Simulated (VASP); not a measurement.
# TlB2 (P6/mmm) in VASP: further runs

Runs on TlB2. Level: PBEsol. Tasks: single point, relaxation of cell and atoms.

All numbers are computed with VASP 6.6.1; they aren't measurements. Logs are shortened: lines on timing, memory, paths and dates and some standing lists are left out, and cuts for length are marked.

### Step 1. The cell of the first run

It takes space group P6/mmm (No. 191, hexagonal). Conventional cell: a = 3.000 Å, b = 3.000 Å, c = 3.240 Å, α = 90.00°, β = 90.00°, γ = 120.00°. Tl (site symmetry 6/mmm) has 12 B at 2.37 Å and 6 Tl at 3.00 Å within 3.1 Å. B (site symmetry -6m2) has 3 B at 1.73 Å and 6 Tl at 2.37 Å within 2.4 Å.

### Step 2. Single point, PBEsol

INCAR reads:

```
  PREC = Accurate
  ENCUT = 520
  EDIFF = 1E-7
  ISMEAR = 0
  SIGMA = 0.1
  LREAL = F
  LASPH = T
  NELM = 80
  ALGO = Normal
  ISIF = 2
  LWAVE = F
  LCHARG = F
  GGA = PS
  NBANDS = 16
```

KPOINTS reads:

```
regular mesh
0
Gamma
  9 9 6
```

POSCAR reads:

```
TlB2
1.0
    3.0000016400      0.0000000000      0.0000000000
   -1.5000008200      2.5980776300      0.0000000000
    0.0000000000      0.0000000000      3.2400000000
Tl B
1 2
Direct
    0.0000000000      0.0000000000      0.0000000000
    0.3333333300      0.6666666700      0.5000000000
    0.6666666700      0.3333333300      0.5000000000
```

Potentials or basis: VASP PAW PBE potentials, release 64 (Tl_d, B).

On the command line:

```bash
cat potpaw_PBE.64/Tl_d/POTCAR potpaw_PBE.64/B/POTCAR > POTCAR
mpirun -np 1 vasp_std > vasp.out
```

OUTCAR:

```text
PREC = Accurate
   ENCUT = 520
   EDIFF = 1E-7
   ISMEAR = 0
   LREAL = F
   LASPH = T
   NELM = 80
   ISIF = 2
   GGA = PS

 ion  position               nearest neighbor table
   1  0.000  0.000  0.000-   2 2.37   3 2.37   2 2.37   3 2.37   2 2.37   2 2.37   3 2.37   3 2.37
                             3 2.37   3 2.37   2 2.37   2 2.37
   2  0.333  0.667  0.500-   3 1.73   3 1.73   3 1.73   1 2.37   1 2.37   1 2.37   1 2.37   1 2.37
                             1 2.37
   3  0.667  0.333  0.500-   2 1.73   2 1.73   2 1.73   1 2.37   1 2.37   1 2.37   1 2.37   1 2.37
                             1 2.37

  LATTYP: Found a hexagonal cell.
 ALAT       =     3.0000016400
 C/A-ratio  =     1.0799994096

  Lattice vectors:

 A1 = (   3.0000016400,   0.0000000000,   0.0000000000)
 A2 = (  -1.5000008200,   2.5980776300,   0.0000000000)
 A3 = (   0.0000000000,   0.0000000000,   3.2400000000)

Analysis of symmetry for initial positions (statically):
=====================================================================
 Subroutine PRICEL returns:
 Original cell was already a primitive cell.

 Routine SETGRP: Setting up the symmetry group for a
 hexagonal supercell.

 Subroutine GETGRP returns: Found 24 space group operations
 (whereof 24 operations were pure point group operations)
 out of a pool of 24 trial point group operations.

The static configuration has the point symmetry D_6h.

Analysis of symmetry for dynamics (positions and initial velocities):
=====================================================================
 Subroutine PRICEL returns:
 Original cell was already a primitive cell.

 Routine SETGRP: Setting up the symmetry group for a
 hexagonal supercell.

 Subroutine GETGRP returns: Found 24 space group operations
 (whereof 24 operations were pure point group operations)
 out of a pool of 24 trial point group operations.

The dynamic configuration has the point symmetry D_6h.

 Subroutine INISYM returns: Found 24 space group operations
 (whereof 24 operations are pure point group operations),
 and found     1 'primitive' translations

----------------------------------------------------------------------------------------

                                     Primitive cell

  volume of cell :      25.2533

  direct lattice vectors                    reciprocal lattice vectors
     3.000001640  0.000000000  0.000000000     0.333333151  0.192449985  0.000000000
    -1.500000820  2.598077630  0.000000000     0.000000000  0.384899969  0.000000000
     0.000000000  0.000000000  3.240000000     0.000000000  0.000000000  0.308641975

  length of vectors
     3.000001640  3.000001639  3.240000000     0.384899969  0.384899969  0.308641975

  position of ions in fractional coordinates (direct lattice)
     0.000000000  0.000000000  0.000000000
     0.333333330  0.666666670  0.500000000
     0.666666670  0.333333330  0.500000000

  ion indices of the primitive-cell ions
   primitive index   ion index
                 1           1
                 2           2
                 3           3

----------------------------------------------------------------------------------------

 KPOINTS: regular mesh

Automatic generation of k-mesh.
 Grid dimensions read from file:
 generate k-points for:    9    9    6

 Generating k-lattice:

  Cartesian coordinates                     Fractional coordinates (reciprocal lattice)
     0.037037017  0.021383332  0.000000000     0.111111111  0.000000000  0.000000000
     0.000000000  0.042766663  0.000000000     0.000000000  0.111111111  0.000000000
     0.000000000  0.000000000  0.051440329     0.000000000  0.000000000  0.166666667

  Length of vectors
     0.042766663  0.042766663  0.051440329

  Shift w.r.t. Gamma in fractional coordinates (k-lattice)
     0.000000000  0.000000000  0.000000000

 Subroutine IBZKPT returns following result:
 ===========================================

 Found     48 irreducible k-points:

 Following reciprocal coordinates:
            Coordinates               Weight
  0.000000  0.000000  0.000000      1.000000
  0.111111 -0.000000  0.000000      6.000000
  0.222222  0.000000  0.000000      6.000000
  0.333333  0.000000  0.000000      6.000000
  0.444444  0.000000  0.000000      6.000000
  0.111111  0.111111  0.000000      6.000000
[... 16 lines left out ...]
  0.333333  0.222222  0.166667     24.000000
  0.333333  0.333333  0.166667      4.000000
 [... further k-points ...]
   k-points           NKPTS =     48   k-points in BZ     NKDIM =     48   number of bands    NBANDS=     16
   number of dos      NEDOS =    301   number of ions     NIONS =      3
   total plane-waves  NPLWV =  13824
   dimension x,y,z NGX =    24 NGY =   24 NGZ =   24
   dimension x,y,z NGXF=    48 NGYF=   48 NGZF=   48
   ions per type =               1   2
   NGX,Y,Z   is equivalent  to a cutoff of  13.30, 13.30, 12.31 a.u.
   NGXF,Y,Z  is equivalent  to a cutoff of  26.60, 26.60, 24.63 a.u.
 SYSTEM =  unknown system
   PREC   = accura    normal or accurate (medium, high low for compatibility)
   ISTART =      0    job   : 0-new  1-cont  2-samecut
   ICHARG =      2    charge: 1-file 2-atom 10-const
   ISPIN  =      1    spin polarized calculation?
   LNONCOLLINEAR =      F non collinear calculations
   LSORBIT =      F    spin-orbit coupling
   LASPH  =      T    aspherical Exc in radial PAW
   ENCUT  =  520.0 eV  38.22 Ry    6.18 a.u.   5.58  5.58  6.02*2*pi/ulx,y,z
   NELM   =     80;   NELMIN=  2; NELMDL= -5     # of ELM steps
   EDIFF  = 0.1E-06   stopping-criterion for ELM
   LREAL  =      F    real-space projection
   EDIFFG = 0.1E-05   stopping-criterion for IOM
   NSW    =      0    number of steps for IOM
   IBRION =     -1    ionic relax: 0-MD 1-quasi-New 2-CG
   NFREE  =      0    steps in history (QN), initial steepest desc. (CG)
   ISIF   =      2    stress and relaxation
   ISYM   =      2    0-nonsym 1-usesym 2-fastsym
   POTIM  = 0.5000    time-step for ionic-motion
   TEBEG  =    0.0;   TEEND  =   0.0 temperature during run
   PSTRESS=    0.0 pullay stress
   NELECT =      19.0000    total number of electrons
   NUPDOWN=      -1.0000    fix difference up-down
   EMIN   =  10.00;   EMAX   =-10.00  energy-range for DOS
   EFERMI =   0.00;   METHOD = LEGACY
   ISMEAR =     0;   SIGMA  =   0.10  broadening in eV -4-tet -1-fermi 0-gaus
   EFERMI_NEDOS =   21; number of points for ismear=-14 and -15
   IALGO  =     38    algorithm
   IMIX   =      4    mixing-type and parameters
     AMIX     =   0.40;   BMIX     =  1.00
     AMIX_MAG =   1.60;   BMIX_MAG =  1.00
  volume/ion in A,a.u.               =       8.42        56.81
  Fermi-wavevector in a.u.,A,eV,Ry     =   1.488972  2.813749 30.164622  2.217037
  Thomas-Fermi vector in A             =   2.601939
   LORBIT       =      0    0 simple, 1 ext, 2 COOP (PROOUT), +10 PAW based schemes
   GGA     = PS    functional components
   LHFCALC =     F    Hartree Fock is set to
   AEXX    =    0.0000 exact exchange contribution
   IVDW    =     0    specifies the selected vdW correction
   LEPSILON=     F    determine dielectric tensor
   LRPA    =     F    only Hartree local field effects (RPA)
 non-spin polarized calculation
 Gauss-broadening in eV      SIGMA  =   0.10
  energy-cutoff  :      520.00
  volume of cell :       25.25
 maximum number of plane-waves:       697
 NGX is ok and might be reduce to    24
   NGX = 11   NGY = 11   NGZ = 13

 number of electron      19.0000005 magnetization

 Free energy of the ion-electron system (eV)
  ---------------------------------------------------
  ext. energy  EPLUGINS =         0.00000000
  ---------------------------------------------------
  free energy    TOTEN  =       -10.89686828 eV

  energy without entropy =      -10.89346190  energy(sigma->0) =      -10.89516509

 E-fermi :  14.8540     XC(G=0): -13.8362

 val. band max:       14.8334813305   @ k =   0.1111  -0.0000   0.0000
 cond. band min:      14.8865762173   @ k =   0.2222   0.1111   0.5000
 fundamental gap:      0.0530948867
 Fermi energy:        14.8540356821

 k-point     1 :       0.0000    0.0000    0.0000
  band No.  band energies     occupation
      1      -3.8564      2.00000
      2      -0.1149      2.00000
      3       0.5455      2.00000
      4       0.5455      2.00000
      5       1.6310      2.00000
      6       1.6310      2.00000
[... 8 lines left out ...]
     15      27.1382      0.00000
     16      29.8783      0.00000

 k-point     2 :       0.1111   -0.0000    0.0000
  band No.  band energies     occupation
      1      -3.5932      2.00000
      2      -0.0156      2.00000
      3       0.4586      2.00000
      4       0.6994      2.00000
      5       1.4018      2.00000
      6       1.6031      2.00000
[... 8 lines left out ...]
     15      27.5485      0.00000
     16      30.1481      0.00000

 k-point     3 :       0.2222    0.0000    0.0000
  band No.  band energies     occupation
      1      -2.8612      2.00000
      2       0.0539      2.00000
      3       0.4845      2.00000
      4       0.9194      2.00000
      5       1.1178      2.00000
      6       1.5331      2.00000
[... 8 lines left out ...]
     15      27.5812      0.00000
     16      29.5662      0.00000

 k-point     4 :       0.3333    0.0000    0.0000
  band No.  band energies     occupation
      1      -1.9014      2.00000
      2      -0.0910      2.00000
      3       0.4787      2.00000
      4       0.9749      2.00000
      5       1.4547      2.00000
      6       1.6593      2.00000
[... 8 lines left out ...]
     15      27.0634      0.00000
     16      27.4184      0.00000
[... 324 lines left out ...]
 k-point    22 :       0.2222    0.2222    0.1667
  band No.  band energies     occupation
      1      -1.1002      2.00000
      2       0.0298      2.00000
      3       0.3653      2.00000
      4       0.7082      2.00000
      5       0.9537      2.00000
      6       2.6362      2.00000
[... 8 lines left out ...]
     15      24.6224      0.00000
     16      28.7275      0.00000

 k-point    23 :       0.3333    0.2222    0.1667
  band No.  band energies     occupation
      1      -0.4894      2.00000
      2      -0.1435      2.00000
      3       0.3379      2.00000
      4       0.7327      2.00000
      5       1.0153      2.00000
      6       3.7678      2.00000
[... 8 lines left out ...]
     15      25.3996      0.00000
     16      27.4352      0.00000

 k-point    24 :       0.3333    0.3333    0.1667
  band No.  band energies     occupation
      1      -0.0722      2.00000
      2      -0.0722      2.00000
      3       0.2695      2.00000
      4       0.7170      2.00000
      5       0.7170      2.00000
      6       4.6590      2.00000
[... 8 lines left out ...]
     15      25.6728      0.00000
     16      25.6728      0.00000

 [... further k-points ...]

------------------------ aborting loop because EDIFF is reached ----------------------------------------

  FORCE on cell =-STRESS in cart. coord.  units (eV):
  Direction    XX          YY          ZZ          XY          YZ          ZX
  --------------------------------------------------------------------------------------
  -------------------------------------------------------------------------------------
  Total       15.1868147     15.1868147     21.8913179      0.0000000     -0.0000000      0.0000000
  in kB      963.5153777    963.5153765   1388.8772490      0.0000000     -0.0000000      0.0000000
  external PRESSURE =    1105.3026678 kB  Pullay stress =       0.0000000 kB

 VOLUME and BASIS-vectors are now :
 -----------------------------------------------------------------------------
  energy-cutoff  :      520.00
  volume of cell :       25.25
      direct lattice vectors                 reciprocal lattice vectors
     3.000001640  0.000000000  0.000000000     0.333333151  0.192449985  0.000000000
    -1.500000820  2.598077630  0.000000000     0.000000000  0.384899969  0.000000000
     0.000000000  0.000000000  3.240000000     0.000000000  0.000000000  0.308641975

 POSITION                                       TOTAL-FORCE (eV/Angst)
 -----------------------------------------------------------------------------------
      0.00000      0.00000      0.00000        -0.000000      0.000000     -0.000000
     -0.00000      1.73205      1.62000         0.000000      0.000000     -0.000000
      1.50000      0.86603      1.62000         0.000000     -0.000000      0.000000
 -----------------------------------------------------------------------------------
    total drift:                                0.000000     -0.000000     -0.000000

  FREE ENERGIE OF THE ION-ELECTRON SYSTEM (eV)
  ---------------------------------------------------
  free  energy   TOTEN  =       -10.8968682782 eV

  energy  without entropy=      -10.8934619044  energy(sigma->0) =      -10.89516509
```

Wall time 8.2 s (1 thread of Intel Xeon Platinum 8559C (Emerald Rapids), shared host); peak memory 0.15 GiB.

What came out:

```
Free energy            : -10.8969 eV
Pressure               : 110.5 GPa
Band gap on the k mesh : zero (an odd number of electrons rules out a gap without spin polarisation)
```

Stress tensor (GPa, compression positive):
```
 96.35   0.00   0.00
  0.00  96.35   0.00
  0.00   0.00 138.89
```

Levels at points of the mesh, in eV from the Fermi level:
```tsv
k point	band 5	band 6	band 7	band 8	band 9	band 10	band 11	band 12	band 13	band 14
(0.00, 0.00, 0.00)	-13.22	-13.22	-6.64	-1.67	-1.67	0.06	2.14	2.14	4.00	7.45
(0.00, 0.00, 0.50)	-13.70	-13.70	-12.44	-2.66	-2.66	3.48	6.22	6.22	7.88	8.84
```

Caveat: the cell stands under pressure; the PAW data sets were made with another functional, which shifts forces and pressure a little; spin-orbit coupling is left out, which moves the levels of the heavy elements.

### Step 3. Single point, PBEsol

This run uses another cell than the first one, of 13.31 Å³/atom.

INCAR reads:

```
SYSTEM = TlB2
PREC     = Accurate       ! precision mode
ENCUT    = 520            ! plane-wave cutoff, eV
EDIFF    = 1E-6           ! SCF threshold, eV
ISMEAR   = 1              ! smearing method
SIGMA    = 0.15           ! smearing width, eV
LREAL    = .False.        ! projectors in reciprocal space
LASPH    = .True.         ! aspherical terms in the spheres
NELM     = 100            ! most SCF steps
ALGO     = Normal         ! electronic algorithm
ISIF     = 2              ! what is computed and relaxed
LWAVE    = .False.        ! write WAVECAR
LCHARG   = .False.        ! write CHGCAR
GGA      = PS             ! functional
NBANDS   = 16             ! bands
```

KPOINTS reads:

```
regular mesh
0
Gamma
  15 15 8
  0 0 0
```

POSCAR reads:

```
TlB2
1.0
    3.1093326321      0.0000000000      0.0000000000
   -1.5546663160      2.6927610482      0.0000000000
    0.0000000000      0.0000000000      4.7707280552
Tl B
1 2
Direct
    0.0000000000      0.0000000000      0.0000000000
    0.3333333333      0.6666666667      0.5000000000
    0.6666666667      0.3333333333      0.5000000000
```

Potentials or basis: VASP PAW PBE potentials, release 64 (Tl_d, B).

On the command line:

```bash
cat potpaw_PBE.64/Tl_d/POTCAR potpaw_PBE.64/B/POTCAR > POTCAR
mpirun -np 1 vasp_std > vasp.out
```

It took 26 s on 1 thread of Intel Xeon Platinum 8559C (Emerald Rapids), shared host; peak memory 0.21 GiB.

The run converged. Its results:

- Free energy: -14.5641 eV
- Pressure: 0.0 GPa
- Band gap on the k mesh: zero (an odd number of electrons rules out a gap without spin polarisation)

Levels at points of the mesh, in eV from the Fermi level:
```
           k point  band 8  band 9  band 10  band 11  band 12  band 13
(0.00, 0.00, 0.00)   -4.91    1.07     1.07     7.16     7.16     8.45
(0.00, 0.00, 0.50)    1.01    1.01     1.30     3.86     7.86     7.86
```

Caveat: the PAW data sets were made with another functional, which shifts forces and pressure a little; spin-orbit coupling is left out, which moves the levels of the heavy elements.

[end of part 1 of 2]
